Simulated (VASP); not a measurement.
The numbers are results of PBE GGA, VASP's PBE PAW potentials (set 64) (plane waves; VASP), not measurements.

Input for VASP

INCAR:
```
ALGO = Normal
EDIFF = 1E-6
ENCUT = 520
GGA = PE
ISMEAR = 0
LASPH = .TRUE.
LCHARG = .FALSE.
LMAXMIX = 4
LREAL = .FALSE.
LWAVE = .TRUE.
NELM = 100
PREC = Accurate
SIGMA = 0.05
SYSTEM = CdSe
```

### POSCAR
```
CdSe
1
    2.1987433553    -3.8083349518     0.0000000000
    2.1987433553     3.8083349518     0.0000000000
    0.0000000000     0.0000000000     7.1587187456
Cd Se
2 2
Direct
  0.6666670000   0.3333330000   0.5001055166
  0.3333330000   0.6666670000   0.0001055166
  0.6666670000   0.3333330000   0.8758944834
  0.3333330000   0.6666670000   0.3758944834
```

KPOINTS:
```
Automatic mesh
0
Gamma
4 4 4
0 0 0
```

POTCAR, in this order: Cd Se (PBE.64 set). Program: vasp_std.

What VASP printed:

### OUTCAR
```
 ion  position               nearest neighbor table
   1  0.667  0.333  0.500-   4 2.69   4 2.69   4 2.69   3 2.69
   2  0.333  0.667  0.000-   3 2.69   3 2.69   3 2.69   4 2.69
   3  0.667  0.333  0.876-   2 2.69   2 2.69   2 2.69   1 2.69
   4  0.333  0.667  0.376-   1 2.69   1 2.69   1 2.69   2 2.69
  LATTYP: Found a hexagonal cell.
 ALAT       =     4.3974864920
 C/A-ratio  =     1.6279114805
 Subroutine PRICEL returns:
 Original cell was already a primitive cell.
 Subroutine GETGRP returns: Found 12 space group operations
The static configuration has the point symmetry C_3v.
 The point group associated with its full space group is C_6v.
The dynamic configuration has the point symmetry C_3v.
 Subroutine INISYM returns: Found 12 space group operations
 Subroutine IBZKPT returns following result:
 Found     12 irreducible k-points:

 Following reciprocal coordinates:
            Coordinates               Weight
  0.000000  0.000000  0.000000      1.000000
  0.250000  0.000000  0.000000      6.000000
  0.500000  0.000000  0.000000      3.000000
  0.250000  0.250000  0.000000      6.000000
  0.000000  0.000000  0.250000      2.000000
  0.250000  0.000000  0.250000     12.000000
  0.500000  0.000000  0.250000      6.000000
  0.250000  0.250000  0.250000     12.000000
  0.000000  0.000000  0.500000      1.000000
  0.250000  0.000000  0.500000      6.000000
  0.500000  0.000000  0.500000      3.000000
  0.250000  0.250000  0.500000      6.000000
   k-points           NKPTS =     12   k-points in BZ     NKDIM =     12   number of bands    NBANDS=     22
   number of dos      NEDOS =    301   number of ions     NIONS =      4
   total plane-waves  NPLWV =  69984
   dimension x,y,z NGX =    36 NGY =   36 NGZ =   54
   dimension x,y,z NGXF=    72 NGYF=   72 NGZF=  108
   ions per type =               2   2
   PREC   = accura    normal or accurate (medium, high low for compatibility)
   ISTART =      0    job   : 0-new  1-cont  2-samecut
   ICHARG =      2    charge: 1-file 2-atom 10-const
   ISPIN  =      1    spin polarized calculation?
   LNONCOLLINEAR =      F non collinear calculations
   LSORBIT =      F    spin-orbit coupling
   INIWAV =      1    electr: 0-lowe 1-rand  2-diag
   ENCUT  =  520.0 eV  38.22 Ry    6.18 a.u.   8.18  8.18 13.31*2*pi/ulx,y,z
   NELM   =    100;   NELMIN=  2; NELMDL= -5     # of ELM steps
   EDIFF  = 0.1E-05   stopping-criterion for ELM
   LREAL  =      F    real-space projection
   NLSPLINE    = F    spline interpolate recip. space projectors
   LMAXMIX     =    4 max onsite mixed and CHGCAR
   VOSKOWN=      0    Vosko Wilk Nusair interpolation
   EDIFFG = 0.1E-04   stopping-criterion for IOM
   NSW    =      0    number of steps for IOM
   NBLOCK =      1;   KBLOCK =      1    inner block; outer block
   IBRION =     -1    ionic relax: 0-MD 1-quasi-New 2-CG
   NFREE  =      0    steps in history (QN), initial steepest desc. (CG)
   ISIF   =      2    stress and relaxation
   ISYM   =      2    0-nonsym 1-usesym 2-fastsym
   TEIN   =    0.0    initial temperature
   TEBEG  =    0.0;   TEEND  =   0.0 temperature during run
   SMASS  =  -3.00    Nose mass-parameter (am)
   PSTRESS=    0.0 pullay stress
   NELECT =      36.0000    total number of electrons
   EFERMI =   0.00;   METHOD = LEGACY
   ISMEAR =     0;   SIGMA  =   0.05  broadening in eV -4-tet -1-fermi 0-gaus
   IALGO  =     38    algorithm
   LDIAG  =      T    sub-space diagonalisation (order eigenvalues)
   IMIX   =      4    mixing-type and parameters
     AMIX     =   0.40;   BMIX     =  1.00
     AMIX_MAG =   1.60;   BMIX_MAG =  1.00
     AMIN     =   0.10
   GGA     = PE    functional components
   VOSKOWN =     0    Vosko Wilk Nusair interpolation
   LHFCALC =     F    Hartree Fock is set to
...
```

File OSZICAR:
```
       N       E                     dE             d eps       ncg     rms          rms(c)
DAV:   1     0.242785852803E+03    0.24279E+03   -0.17166E+04   528   0.146E+03
DAV:   2     0.216693320627E+01   -0.24062E+03   -0.23558E+03   588   0.347E+02
DAV:   3    -0.116021015967E+02   -0.13769E+02   -0.13722E+02   636   0.818E+01
DAV:   4    -0.117396848763E+02   -0.13758E+00   -0.13754E+00   564   0.775E+00
DAV:   5    -0.117409234130E+02   -0.12385E-02   -0.12384E-02   648   0.690E-01    0.806E+00
DAV:   6    -0.109854148874E+02    0.75551E+00   -0.17075E+00   628   0.125E+01    0.639E+00
DAV:   7    -0.109527546813E+02    0.32660E-01   -0.56280E-01   582   0.411E+00    0.263E+00
DAV:   8    -0.109523730991E+02    0.38158E-03   -0.56906E-02   570   0.262E+00    0.352E-01
DAV:   9    -0.109522844035E+02    0.88696E-04   -0.88310E-03   612   0.116E+00    0.110E-01
DAV:  10    -0.109524707002E+02   -0.18630E-03   -0.97441E-04   570   0.357E-01    0.773E-02
DAV:  11    -0.109525943716E+02   -0.12367E-03   -0.29746E-04   582   0.117E-01    0.221E-02
DAV:  12    -0.109525678489E+02    0.26523E-04   -0.11877E-04   600   0.110E-01    0.739E-03
DAV:  13    -0.109525714065E+02   -0.35576E-05   -0.17410E-05   600   0.257E-02    0.799E-03
DAV:  14    -0.109525711696E+02    0.23693E-06   -0.83780E-07   414   0.475E-03
   1 F= -.10952571E+02 E0= -.10952571E+02  d E =-.168722E-12
```

### OUTCAR
```
------------------------ aborting loop because EDIFF is reached ----------------------------------------
  FORCE on cell =-STRESS in cart. coord.  units (eV):
  Direction    XX          YY          ZZ          XY          YZ          ZX
  --------------------------------------------------------------------------------------
  Total        0.0184400      0.0184400     -0.0250520      0.0000000      0.0000000      0.0000000
  in kB        0.2464317      0.2464316     -0.3347937      0.0000000      0.0000000      0.0000000
  external PRESSURE =       0.0526899 kB  Pullay stress =       0.0000000 kB
  volume of cell :      119.89
      direct lattice vectors                 reciprocal lattice vectors
     2.198743355 -3.808334952  0.000000000     0.227402620 -0.131290973  0.000000000
     2.198743355  3.808334952  0.000000000     0.227402620  0.131290973  0.000000000
     0.000000000  0.000000000  7.158718746     0.000000000  0.000000000  0.139689801
  FREE ENERGIE OF THE ION-ELECTRON SYSTEM (eV)
  ---------------------------------------------------
  free  energy   TOTEN  =       -10.9525711696 eV

  energy  without entropy=      -10.9525711696  energy(sigma->0) =      -10.95257117
```
(Selected blocks of OUTCAR.)

The compound is CdSe in the wurtzite structure. It was relaxed first, which changed the volume by +7 %.
